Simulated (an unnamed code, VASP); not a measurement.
# MnS2 (2H MnS2 monolayer) in two plane-wave programs

Aim: how closely do two programs agree when they are given the same cell, functional and k mesh? Of the first pair: The structure shown is the end of the unnamed-code relaxation below.

Main program and level: unnamed code; plane waves, with VASP 6.6.1 beside it; PBE.

### 1. Set-up

The cell holds 3 atoms: 1 Mn and 2 S. Cell: a = 3.083 Å, b = 3.083 Å, c = 16.160 Å, α = 90.0°, β = 90.0°, γ = 120.0°. As first built, before any earlier steps moved the atoms or strained the cell (in the runner's words): own sheet built from covalent radii; start for a relaxation. Vacuum lies along c.

As a file:

```cif
data_structure
_symmetry_space_group_name_H-M 'P 1'
_symmetry_Int_Tables_number 1
_cell_length_a 3.0832
_cell_length_b 3.0832
_cell_length_c 16.1600
_cell_angle_alpha 90.000
_cell_angle_beta 90.000
_cell_angle_gamma 120.000
_cell_volume 133.03
loop_
_atom_site_label
_atom_site_type_symbol
_atom_site_fract_x
_atom_site_fract_y
_atom_site_fract_z
_atom_site_occupancy
Mn1 Mn 0.00000 0.00000 0.50000 1
S2 S 0.33333 0.66667 0.58791 1
S3 S 0.33333 0.66667 0.41209 1
```

### 2. The unnamed code: relaxation, PBE

The unnamed code runs on its PAW soft_1 files.

This run makes the geometry at which the two programs are then compared.

Input file input.yaml:

```yaml
crystal:
  lattice:
    - [3.0809786497, 0.0, 0.0]
    - [-1.5404893249, 2.6682057792, 0.0]
    - [0.0, 0.0, 16.16]
  atoms:
    - { symbol: Mn, position: [0.0, 0.0, 0.5], spin: 4.0 }
    - { symbol: S, position: [0.3333333333, 0.6666666667, 0.5881029667] }
    - { symbol: S, position: [0.3333333333, 0.6666666667, 0.4118970333] }
magnetization:
  spin_polarized: true
kpoints:
  mp_grid: { grid: [9, 9, 1] }
scf:
  occupations: { method: fermi_dirac, width: 0.05 }
  max_iter: 100
  lower_state_search: "off"
hamiltonian:
  xc: pbe
  pseudopotentials: { kind: paw, paw: { folder: soft_1 } }
relax:
  adjacent_minimum: "off"
  f_tol: 0.01
  max_steps: 60
  cell: { fix: [c, alpha, beta] }
```

Launch:

```sh
> dft run input.yaml --threads 4 --pin off --max-ram 10240MiB --backend cpu --events-out ev --progress --plain --runs-dir out
```

Numbers of over 12 decimals in the logs are rounded to 6 here.

The log of the run:

```text
Engine: dft, aarch64-unknown-linux-gnu
Pseudopotentials: kind: paw
Pseudopotential: Mn, paw, valence charge 15, recommended cutoff 420 eV (normal), soft_1/Mn.paw
Pseudopotential: S, paw, valence charge 6, recommended cutoff 420 eV (normal), soft_1/S.paw
Functional definition: PBE
  parameter kappa = 0.804
  parameter beta = 0.066725
  exchange = pbe_x(kappa = kappa, mu = beta*pi^2/3)
  correlation = pbe_c(beta = beta)
Crystal: 3 atoms, lattice volume = 132.846 Å³
Basis set: ecut = 420 eV, 2563 PW (Γ), exchange–correlation on 48×48×240 points (8 copies of the dense FFT grid, shifted against one another)
Bands: 20, of which v1, the nominal top of the filled ones, is band 14 counted from 1 (13 counted from 0)
Symmetry: 12 space group operations
Space group: P-6m2 (ITA 187), of the structure as read, at distance tolerance 5.1e-5 Å
Magnetic group: BNS 187.209 (UNI 1439), of the structure as read, at distance tolerance 5.1e-5 Å
k-points: 12 of 81 (time reversal used)
Non-local potential: Mn, projectors of the file, l = 0: 3, l = 1: 2, l = 2: 3, l = 3: 1
Non-local potential: S, projectors of the file, l = 0: 2, l = 1: 2, l = 2: 1
PAW form: soft (Blöchl's): semilocal exchange-correlation on the pseudo side does not see the compensation charge
PAW one-centre angular grid: Mn, 590 points (default); XC on 64 Gauss nodes
PAW one-centre angular grid: S, 110 points (default); XC on 64 Gauss nodes
Initial density: superposition of atomic densities (neutral atoms: chi_scale 0, normalization atom)
Starting moments: Σ|m| = 4 μB on 1 of 3 sites
Initial wavefunctions: pseudopotential atomic-orbital guess
Functional: x = pbe(κ = 0.804, μ = 0.219515), c = pbe(β = 0.066725)
SCF iter   1: F=—  HF=-5703.977182 eV  |F-HF|=—  |Δ(HF+E_count)|=         —  Δρ=4.37e-2 (↑3.00e-2 ↓4.37e-2)  dr2=2.19e0  dr2_m=1.50e0  M=2.157 μB ∫|m|=3.125 μB  β_m=0.30  ethr=3.10e-3  ⟨swp⟩=11.2  Hψ=3643  notcnv=0
preconditioner: auto → LDOS  [metal: Δε(μ)=0.030 eV  Ē_g=9.869 eV  σ=0.050 eV  W_gap=0.15  n_scr=10 (ndim 8)  ℏωp=14.0 eV  f_vac=0.599  D(μ)=2.36/eV (n_scr^D=8)]
spin=Collinear: LDOS preconditioning applied to the charge; magnetization (m = ρ↑ − ρ↓) channel mixes plain (no charge-response kernel on spin).
SCF iter   2: F=—  HF=-5703.761773 eV  |F-HF|=—  |Δ(HF+E_count)|=   2.15e-1  Δρ=3.95e-2 (↑2.80e-2 ↓3.95e-2)  dr2=7.66e-1  dr2_m=1.32e0  M=2.202 μB ∫|m|=3.167 μB  β_m=0.30  ethr=3.10e-3  ⟨swp⟩=2.7  Hψ=826  notcnv=0  defer=39
Mixer restart at iter 2: flushing history
spin-set hold released at iteration 2 (the charge has settled, or the pull on large starting moments outlasts its swing): the magnetisation degrees of freedom join the quasi-Newton model from the next iteration; the mixer history was flushed
SCF iter   3: F=—  HF=-5703.868645 eV  |F-HF|=—  |Δ(HF+E_count)|=   1.07e-1  Δρ=3.10e-2 (↑2.24e-2 ↓3.10e-2)  dr2=3.25e-1  dr2_m=8.33e-1  M=2.143 μB ∫|m|=3.041 μB  β_m=0.65  ethr=2.84e-3  ⟨swp⟩=1.8  Hψ=588  notcnv=0  defer=39
SCF iter   4: F=—  HF=-5704.178854 eV  |F-HF|=—  |Δ(HF+E_count)|=   3.10e-1  Δρ=1.51e-2 (↑1.51e-2 ↓1.35e-2)  dr2=3.24e-2  dr2_m=2.41e-1  M=1.560 μB ∫|m|=2.348 μB  β_m=0.82  ethr=1.20e-3  ⟨swp⟩=3.2  Hψ=802  notcnv=0  defer=39
SCF iter   5: F=—  HF=-5704.300806 eV  |F-HF|=—  |Δ(HF+E_count)|=   1.22e-1  Δρ=8.78e-3 (↑8.27e-3 ↓8.78e-3)  dr2=7.98e-3  dr2_m=8.57e-2  M=1.084 μB ∫|m|=1.727 μB  β_m=0.72  ethr=1.20e-4  ⟨swp⟩=3.5  Hψ=1261  notcnv=0  defer=39
SCF iter   6: F=—  HF=-5704.344274 eV  |F-HF|=—  |Δ(HF+E_count)|=   4.35e-2  Δρ=1.70e-2 (↑5.59e-3 ↓1.70e-2)  dr2=3.50e-1  dr2_m=1.17e-1  M=0.998 μB ∫|m|=1.180 μB  β_m=0.67  ethr=2.95e-5  ⟨swp⟩=3.6  Hψ=1206  notcnv=0  defer=38  recentre
SCF iter   7: F=—  HF=-5704.344717 eV  |F-HF|=—  |Δ(HF+E_count)|=   4.43e-4  Δρ=3.42e-3 (↑3.42e-3 ↓1.03e-3)  dr2=1.76e-2  dr2_m=3.75e-3  M=1.000 μB ∫|m|=1.444 μB  β_m=0.66  ethr=2.95e-5  ⟨swp⟩=3.2  Hψ=1198  notcnv=0  defer=22
SCF iter   8: F=—  HF=-5704.342816 eV  |F-HF|=—  |Δ(HF+E_count)|=   1.90e-3  Δρ=3.85e-3 (↑2.47e-3 ↓3.85e-3)  dr2=6.78e-3  dr2_m=1.07e-2  M=1.000 μB ∫|m|=1.321 μB  β_m=0.51  ethr=2.95e-5  ⟨swp⟩=2.3  Hψ=907  notcnv=0  defer=20
SCF iter   9: F=—  HF=-5704.344542 eV  |F-HF|=—  |Δ(HF+E_count)|=   1.73e-3  Δρ=1.53e-3 (↑1.12e-3 ↓1.53e-3)  dr2=8.32e-4  dr2_m=1.89e-3  M=1.000 μB ∫|m|=1.356 μB  β_m=0.76  ethr=2.51e-5  ⟨swp⟩=1.8  Hψ=553  notcnv=0  defer=19
SCF iter  10: F=—  HF=-5704.344970 eV  |F-HF|=—  |Δ(HF+E_count)|=   4.28e-4  Δρ=4.14e-4 (↑2.94e-4 ↓4.14e-4)  dr2=8.16e-5  dr2_m=1.36e-4  M=1.000 μB ∫|m|=1.373 μB  β_m=0.88  ethr=3.08e-6  ⟨swp⟩=2.2  Hψ=720  notcnv=0  defer=19
SCF iter  11: F=—  HF=-5704.345024 eV  |F-HF|=—  |Δ(HF+E_count)|=   5.35e-5  Δρ=4.62e-5 (↑4.62e-5 ↓1.44e-5)  dr2=4.96e-6  dr2_m=4.04e-7  M=1.000 μB ∫|m|=1.379 μB  β_m=0.88  ethr=3.02e-7  ⟨swp⟩=2.3  Hψ=781  notcnv=0  defer=19
[...]
SCF iter  13: F=-5704.345024 eV  HF=-5704.345024 eV  |F-HF|=2.75e-8  |Δ(HF+E_count)|=   3.10e-7  Δρ=2.42e-6 (↑2.21e-6 ↓2.42e-6)  dr2=3.27e-8  dr2_m=1.55e-9  M=1.000 μB ∫|m|=1.378 μB  ethr=3.70e-10  ⟨swp⟩=5.1  Hψ=1652  notcnv=0
SCF 1 converged in 13 iterations: F = -5704.345024 eV  dr2 = 3.27e-8
  greatest PAW one-centre occupation: 1.000 electrons in one spin orbital (limit 2), on the Mn atom at site 0 (counted from 0), in its partial waves of l = 1
relax step   1: F+E_penalty+E_count = -5704.34502368 eV  Δ(F+E_penalty+E_count) = +0.000e0 eV  max|allowed force component| = 4.224e-2 eV/Å  Δτ_max = 0.0000 Å  P = -0.064 GPa  Ω = 132.846 Å³  fix = [c, alpha, beta]  reactions: c -0.148 GPa  (13 SCF iters, dr2 threshold 1.00e-7 eV, accepted)
[...]
relax step   2: F+E_penalty+E_count = -5704.34508898 eV  Δ(F+E_penalty+E_count) = -6.530e-5 eV  max|allowed force component| = 5.318e-3 eV/Å  Δτ_max = 0.0031 Å  P = -0.025 GPa  Ω = 133.035 Å³  energy of the carried Pulay correction = -5.517e-5 eV  fix = [c, alpha, beta]  reactions: c -0.021 GPa  (5 SCF iters, dr2 threshold 1.12e-7 eV, accepted)
[...]
relax step   3: F+E_penalty+E_count = -5704.34514936 eV  Δ(F+E_penalty+E_count) = -6.038e-5 eV  max|allowed force component| = 5.410e-3 eV/Å  Δτ_max = 0.0000 Å  P = -0.025 GPa  Ω = 133.035 Å³  fix = [c, alpha, beta]  reactions: c -0.018 GPa  stress off target by 2.85e-2 GPa on what of the cell is left free  SCF on the basis re-selected at this cell (its energy is not comparable with the rows above)  (9 SCF iters)
basis re-selected at this cell: Δ(F+E_penalty+E_count) = -6.038e-5 eV, ΔP = -0.000 GPa vs the last step (what re-selecting the basis moved, of the pressure what is left beyond the Pulay correction that the steps carried, after the strain that the cell walked since its last selection, with what the two solves' SCF thresholds leave and, on support functions, any second-order correction that the steps lacked; it is no m [...]
SCF converged after 9 iterations
an eigenvalue changed by more than its tolerance at an iteration that met the thresholds in force, so the SCF went on 2 times, its first undamped step at iteration 8: the last check found none over its tolerance
Magnetization: 1.0003 μB (14.0001 up, 12.9999 down)
Absolute magnetization: 1.3764 μB (∫|ρ↑−ρ↓|, with the PAW one-centre terms)
Spin contamination: 0.0432 ħ² per cell (⟨S²⟩ above its minimum at these occupations)
Per-site moments (μB) at R_I (Å): [(1.120593, 0.939447), (-0.065113, 0.939447), (-0.065113, 0.939447)]
Free energy (F): -5704.345149 eV
Harris-Foulkes:  -5704.345149 eV  (|F-HF|=4.55e-12)
Internal energy: -5704.329027 eV  (E = F + TS)
E sigma→0 (E₀):  -5704.337088 eV
Entropy (-TS):   -0.016123 eV (-5.374 meV/atom)
Fermi energy:    0.278304 eV
--- Per-component energies (eV) ---
  E_band       = -545.328739
  E_kinetic    = 532.322802
  E_local      = -15524.949409  (includes V_loc(G=0)·N_el)
  E_nonlocal   = 523.865206
  E_hartree    = 7298.005781
  E_xc         = -287.760725
  E_vxc        = -306.145494  (∫ρ·V_xc dr)
  E_paw        = -2542.460726  (= ΣΔE_a)
  E_vpaw       = -366.433594  (= ΣTr[D̂ρ^β])
  E_aug_tail   = 0.000100  (compensation charges beyond the density's cutoff)
  E_ewald      = 4296.647943
  E_smearing   = -0.016123  (= −TS)
  E_closure    = -0.000000  (closes the sum)
  Σ components = -5704.345149   (vs F -5704.345149, Δ=0.00e0)
--- Forces (eV/Å), atoms counted from 1 ---
  atom   1  Mn     0.00000000     0.00000000     0.00000000
  atom   2  S      0.00000000    -0.00000000    -0.00541032
  atom   3  S      0.00000000    -0.00000000     0.00541032
  max |Σ_I F_I| component: 1.34e-16 eV/Å
--- Stress (GPa, compression-positive) ---
       -0.028549       0.000000       0.000000
        0.000000      -0.028549       0.000000
        0.000000       0.000000      -0.018407
  P = ⅓ Tr σ = -0.0252 GPa (-0.252 kbar)
--- Relaxed structure (2 steps of the walk, 2 accepted, 1 SCFs on fresh bases) ---
  F+E_penalty+E_count = -5704.34514936 eV   max|allowed force component| = 5.410e-3 eV/Å   (the final SCF, on the basis selected at the relaxed cell)
  cell:  # Å, volume = 133.0347 Å³
    - [3.083163, 2.8888029783659073e-11, 0.0]
    - [-1.541581, 2.670097, 0.0]
    - [0.0, 0.0, 16.16]
  atoms:
    - { symbol: Mn, position: [0.0, -2.878355989888597e-17, 0.500000] }
    - { symbol: S, position: [0.333333, 0.666667, 0.587909] }
    - { symbol: S, position: [0.333333, 0.666667, 0.412091] }
```

Wall time 5.9 s (4 threads of Arm Neoverse V1, shared host); peak memory 0.36 GiB.

The column dr2 measures how far the density is from self-consistency, as an energy; F and HF (Harris–Foulkes) agree once it is small.

### 3. VASP: single point, PBE, cell relaxed in part, pair 1

The same cell, functional, mesh and smearing now go to VASP, with its own data sets.

Lines of VASP's logs that name or quote its potential files are left out.

Input file INCAR:

```
SYSTEM = MnS2
PREC = Accurate
ENCUT = 500
EDIFF = 1E-06
NELM = 200
ISMEAR = -1
SIGMA = 0.05
LREAL = .FALSE.
ALGO = Normal
GGA = PE
NBANDS = 21
ISPIN = 2
MAGMOM = 1.12 -0.07 -0.07
LASPH = .TRUE.
LMAXMIX = 4
LORBIT = 11
LWAVE = .FALSE.
LCHARG = .FALSE.
ISIF = 2
GGA_COMPAT = .FALSE.
```

Input file POSCAR:

```
MnS2
1.0
    3.0831626029      0.0000000000      0.0000000000
   -1.5415813015      2.6700971381      0.0000000000
    0.0000000000      0.0000000000     16.1600000000
Mn S
1 2
Direct
    0.0000000000      0.0000000000      0.5000000000
    0.3333333333      0.6666666667      0.5879092054
    0.3333333333      0.6666666667      0.4120907946
```

Input file KPOINTS:

```
Automatic mesh
0
Gamma
9 9 1
0 0 0
```

Potentials, in the order of the species: Mn_pv and S (PBE family, release 64).

Launch:

```sh
> mpirun -np 1 vasp_std
```

The log of the run:

```text
[banner, memory and clock lines left out]
running    1 mpi-ranks, on    1 nodes
 distrk:  each k-point on    1 cores,    1 groups
 distr:  one band on    1 cores,    1 groups

 POSCAR found type information on POSCAR MnS
 POSCAR found :  2 types and       3 ions
 LDA part: xc-table for (Slater+PW92), standard interpolation
 POSCAR, INCAR and KPOINTS ok, starting setup
 FFT: planning ... GRIDC
 FFT: planning ... GRID_SOFT
 FFT: planning ... GRID
 WAVECAR not read
 entering main loop
       N       E                     dE             d eps       ncg     rms          rms(c)
DAV:   1     0.163008776632E+03    0.16301E+03   -0.12621E+04  1200   0.960E+02
DAV:   2    -0.554634562974E+01   -0.16856E+03   -0.16205E+03  1187   0.245E+02
DAV:   3    -0.211027414375E+02   -0.15556E+02   -0.15402E+02  1240   0.734E+01
DAV:   4    -0.214962331175E+02   -0.39349E+00   -0.39308E+00  1255   0.130E+01
DAV:   5    -0.215063991748E+02   -0.10166E-01   -0.10165E-01  1349   0.214E+00    0.219E+01
DAV:   6    -0.313238643463E+02   -0.98175E+01   -0.16102E+02  1138   0.805E+01    0.414E+01
DAV:   7    -0.184457091346E+02    0.12878E+02   -0.59781E+01  1137   0.714E+01    0.685E+00
DAV:   8    -0.186743937728E+02   -0.22868E+00   -0.23832E+00  1158   0.784E+00    0.365E+00
DAV:   9    -0.186250453579E+02    0.49348E-01   -0.43573E-01  1185   0.499E+00    0.137E+00
DAV:  10    -0.186249504071E+02    0.94951E-04   -0.20710E-02  1131   0.955E-01    0.762E-01
DAV:  11    -0.186111416528E+02    0.13809E-01   -0.82603E-03  1116   0.489E-01    0.210E-01
DAV:  12    -0.186169843444E+02   -0.58427E-02   -0.18701E-03  1108   0.343E-01    0.153E-01
DAV:  13    -0.186208522898E+02   -0.38679E-02   -0.10641E-04  1172   0.652E-02    0.895E-02
DAV:  14    -0.186242053716E+02   -0.33531E-02   -0.78078E-05  1150   0.399E-02    0.342E-02
[...]
DAV:  18    -0.186252487944E+02   -0.26497E-04   -0.16255E-06  1040   0.537E-03    0.545E-03
DAV:  19    -0.186252877846E+02   -0.38990E-04   -0.58086E-06  1056   0.705E-03    0.507E-03
DAV:  20    -0.186253263341E+02   -0.38550E-04   -0.10284E-06   975   0.380E-03    0.315E-03
DAV:  21    -0.186253721230E+02   -0.45789E-04   -0.15562E-06   936   0.414E-03    0.185E-03
DAV:  22    -0.186253812755E+02   -0.91524E-05   -0.29196E-07   915   0.179E-03    0.109E-03
DAV:  23    -0.186253865088E+02   -0.52333E-05   -0.14768E-07   773   0.110E-03    0.506E-04
DAV:  24    -0.186253877697E+02   -0.12610E-05   -0.88027E-08   757   0.803E-04    0.297E-04
DAV:  25    -0.186253884489E+02   -0.67913E-06   -0.50056E-09   729   0.331E-04
   1 F= -.18625388E+02 E0= -.18617366E+02  d E =-.160444E-01  mag=     1.0002
```

OUTCAR, selected parts (step 3):

```text
ion  position               nearest neighbor table
   1  0.000  0.000  0.500-   2 2.28   3 2.28   2 2.28   3 2.28   2 2.28   3 2.28
   2  0.333  0.667  0.588-   1 2.28   1 2.28   1 2.28
   3  0.333  0.667  0.412-   1 2.28   1 2.28   1 2.28

  LATTYP: Found a hexagonal cell.
 ALAT       =     3.0831626029
 C/A-ratio  =     5.2413713065

 Subroutine GETGRP returns: Found 12 space group operations
 (whereof 12 operations were pure point group operations)

The static configuration has the point symmetry D_3h.

 Found     12 irreducible k-points:

   k-points           NKPTS =     12   k-points in BZ     NKDIM =     12   number of bands    NBANDS=     21

   dimension x,y,z NGX =    24 NGY =   24 NGZ =  120
   dimension x,y,z NGXF=    48 NGYF=   48 NGZF=  240

   ENCUT  =  500.0 eV  36.75 Ry    6.06 a.u.   5.62  5.62 29.46*2*pi/ulx,y,z

   NELECT =      25.0000    total number of electrons

 k-points in reciprocal lattice and weights: Automatic mesh
   0.00000000  0.00000000  0.00000000       0.012
   0.11111111  0.00000000  0.00000000       0.074
   0.22222222  0.00000000  0.00000000       0.074
   0.33333333  0.00000000  0.00000000       0.074
   0.44444444  0.00000000  0.00000000       0.074
   0.11111111  0.11111111  0.00000000       0.074
   0.22222222  0.11111111  0.00000000       0.148
   0.33333333  0.11111111  0.00000000       0.148
   0.44444444  0.11111111  0.00000000       0.074
   0.22222222  0.22222222  0.00000000       0.074
   0.33333333  0.22222222  0.00000000       0.148
   0.33333333  0.33333333  0.00000000       0.025

 average (electrostatic) potential at core
       1 -76.1015       2 -93.0673       3 -93.0673

 E-fermi :  -0.8696

 spin component 1
 k-point     1 :       0.0000    0.0000    0.0000
  band No.  band energies     occupation
    ...
      8      -4.1881      1.00000
      9      -3.2377      1.00000
     10      -3.2377      1.00000
     11      -3.0207      1.00000
     12      -2.2892      1.00000
     13       0.8755      0.00000
     14       0.8755      0.00000
     15       0.9601      0.00000
     16       0.9601      0.00000
     17       3.6769      0.00000
    ...

 k-point     2 :       0.1111    0.0000    0.0000
  band No.  band energies     occupation
    ...
      8      -4.0742      1.00000
      9      -3.7852      1.00000
     10      -3.4171      1.00000
     11      -2.5919      1.00000
     12      -2.3567      1.00000
     13       0.3094      0.00000
     14       0.3659      0.00000
     15       0.6519      0.00000
     16       0.9641      0.00000
     17       3.9351      0.00000
    ...

 k-point     3 :       0.2222    0.0000    0.0000
  band No.  band energies     occupation
    ...
      8      -4.5809      1.00000
      9      -3.8179      1.00000
     10      -3.7584      1.00000
     11      -2.6420      1.00000
     12      -2.5711      1.00000
     13      -0.5927      0.00392
     14      -0.0309      0.00000
     15      -0.0015      0.00000
     16       1.1310      0.00000
     17       4.6325      0.00000
    ...

 k-point     4 :       0.3333    0.0000    0.0000
  band No.  band energies     occupation
    ...
      9      -4.2081      1.00000
     10      -3.3222      1.00000
     11      -2.9457      1.00000
     12      -2.9256      1.00000
     13      -1.0060      0.93866
     14      -0.7405      0.07035
     15       0.4968      0.00000
     16       1.2520      0.00000
     17       5.0690      0.00000
     18       6.1168      0.00000
    ...

 k-point     5 :       0.4444    0.0000    0.0000
  band No.  band energies     occupation
    ...
     10      -3.1059      1.00000
     11      -2.9380      1.00000
     12      -2.8353      1.00000
     13      -1.2451      0.99945
     14      -1.2132      0.99896
     15       1.0623      0.00000
     16       1.3041      0.00000
     17       3.9709      0.00000
     18       6.1696      0.00000
     19       6.1970      0.00000
    ...

 k-point     6 :       0.1111    0.1111    0.0000
  band No.  band energies     occupation
    ...
      8      -4.2393      1.00000
      9      -3.9001      1.00000
     10      -3.8753      1.00000
     11      -2.5383      1.00000
     12      -2.3784      1.00000
     13      -0.3317      0.00002
     14      -0.1032      0.00000
     15       0.0296      0.00000
     16       1.0780      0.00000
     17       4.4171      0.00000
    ...

  Total       -0.1180744     -0.1180744     -0.1120205      0.0000000     -0.0000000      0.0000000
  in kB       -1.4220060     -1.4220060     -1.3490969      0.0000000     -0.0000000      0.0000000
  external PRESSURE =      -1.3977029 kB  Pullay stress =       0.0000000 kB

  energy-cutoff  :      500.00
  volume of cell :      133.03
      direct lattice vectors                 reciprocal lattice vectors
     3.083162603  0.000000000  0.000000000     0.324342284  0.187259105  0.000000000
    -1.541581301  2.670097138  0.000000000     0.000000000  0.374518210  0.000000000
     0.000000000  0.000000000 16.160000000     0.000000000  0.000000000  0.061881188

 POSITION                                       TOTAL-FORCE (eV/Angst)
 -----------------------------------------------------------------------------------
      0.00000      0.00000      8.08000        -0.000000     -0.000000      0.000000
     -0.00000      1.78006      9.50061        -0.000000      0.000000     -0.027091
     -0.00000      1.78006      6.65939         0.000000      0.000000      0.027091
 -----------------------------------------------------------------------------------
    total drift:                                0.000000     -0.000000     -0.000000

  FREE ENERGIE OF THE ION-ELECTRON SYSTEM (eV)
  ---------------------------------------------------
  free  energy   TOTEN  =       -18.6253884489 eV

  energy  without entropy=      -18.6093440727  energy(sigma->0) =      -18.61736626

 total charge
# of ion       s       p       d       tot
------------------------------------------
    1        0.327   6.370   5.202  11.898
    2        1.371   2.292   0.000   3.663
    3        1.371   2.292   0.000   3.663
--------------------------------------------------
tot          3.070  10.953   5.202  19.224

 magnetization (x)
# of ion       s       p       d       tot
------------------------------------------
    1        0.015   0.009   1.150   1.174
    2       -0.002  -0.066   0.000  -0.068
    3       -0.002  -0.066   0.000  -0.068
--------------------------------------------------
tot          0.011  -0.124   1.150   1.037

[... 6 further parts left out ...]
```

The cell holds one magnetic atom, so no antiferromagnetic order fits into it.

(Part 1 of 2 ends here.)

[Lines on the potential files, build, host, timing and source positions are cut from VASP's logs without a mark.]

[Logs are printed without paths, hosts, clocks, repeated set-up lines and the standing remarks that a program may print on its own settings, such as how far it seeks lower states.]

[Hosts, paths, dates, database ids (printed as entryN), source tags and the programs' standing remarks are cut or masked in the printed files.]

[VASP runs that did not converge can be left out without a line of their own.]
